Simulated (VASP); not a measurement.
# BeSnP2 in VASP 6.6.1, single-point calculation

INCAR

```
LREAL = Auto
ISIF = 2
SIGMA = 0.5
GGA = PE
NBANDS = 21
ENCUT = 520
NELM = 100
LWAVE = .FALSE.
LCHARG = .FALSE.
EDIFF = 1E-7
LASPH = .TRUE.
ISMEAR = 1
PREC = Accurate
IBRION = -1
NSW = 0
```

KPOINTS

```
KPOINTS created by Atomic Simulation Environment
0
Gamma
8 8 8
0 0 0
```

POSCAR

```
Be Sn P
 1.0000000000000000
     1.8229103849023853    1.0524578014152892    6.4386776407027240
    -1.8229103849023853    1.0524578014152892    6.4386776407027240
     0.0000000000000000   -2.1049156028805784    6.4386776406945510
 Be  Sn  P
   1   1   2
Cartesian
  1.8229103849023853  1.0524578014149497  6.5698080556801415
 -0.0000000000000000 -0.0000000000245145  9.4703999926134657
  0.0000000000000000 -0.0000000000181534  7.0129405925618684
  0.0000000000000001 -0.0000000000444932 17.1885866135222471
```

The recommended PBE PAW datasets give the neutral cell 26 valence electrons.

Command

```
mpirun -np 1 vasp_std
```

Problem. Predict the outcome of this run.

Solution. It converged. Results: gap between bands v and c on the k mesh 0.04 eV; least direct gap on the k mesh 0.78 eV; pressure 8.1 GPa; largest force 0.36 eV/Å. Band v is the last that the valence electrons fill when counted band by band, and c is the next.

OSZICAR

```
N       E                     dE             d eps       ncg     rms          rms(c)
DAV:   1     0.187578856390E+03    0.18758E+03   -0.12236E+04  2823   0.144E+03
DAV:   2     0.185033957160E+01   -0.18573E+03   -0.17740E+03  2817   0.388E+02
DAV:   3    -0.189064689854E+02   -0.20757E+02   -0.20375E+02  3410   0.109E+02
DAV:   4    -0.196102393403E+02   -0.70377E+00   -0.70222E+00  3374   0.207E+01
DAV:   5    -0.196274930761E+02   -0.17254E-01   -0.17252E-01  3582   0.355E+00    0.698E+00
DAV:   6    -0.188081494798E+02    0.81934E+00   -0.11978E+00  4061   0.925E+00    0.455E+00
DAV:   7    -0.186542374798E+02    0.15391E+00   -0.64572E-01  3536   0.432E+00    0.158E+00
DAV:   8    -0.186575076844E+02   -0.32702E-02   -0.93132E-02  3292   0.183E+00    0.698E-01
DAV:   9    -0.186579576950E+02   -0.45001E-03   -0.61233E-03  3403   0.472E-01    0.294E-01
DAV:  10    -0.186581511653E+02   -0.19347E-03   -0.10467E-03  3260   0.168E-01    0.111E-01
DAV:  11    -0.186582971774E+02   -0.14601E-03   -0.21400E-04  3259   0.802E-02    0.388E-02
DAV:  12    -0.186583226441E+02   -0.25467E-04   -0.26818E-05  3468   0.303E-02    0.252E-02
DAV:  13    -0.186583268843E+02   -0.42402E-05   -0.75401E-06  3184   0.147E-02    0.526E-03
DAV:  14    -0.186583274418E+02   -0.55750E-06   -0.90605E-07  3428   0.530E-03    0.251E-03
DAV:  15    -0.186583275512E+02   -0.10943E-06   -0.11598E-07  2300   0.173E-03    0.119E-03
DAV:  16    -0.186583275021E+02    0.49106E-07   -0.36593E-08  2217   0.124E-03
   1 F= -.18658328E+02 E0= -.18663087E+02  d E =0.142800E-01
```

On sound settings PBE gives a gap of 0.04 eV on its mesh and a pressure of 8.1 GPa for the intended cell.

Timing: the VASP run behind this (4 atoms in its input) took 6.4 min of wall time on one MPI rank of Intel Xeon Platinum 8488C. The host was shared with other jobs.
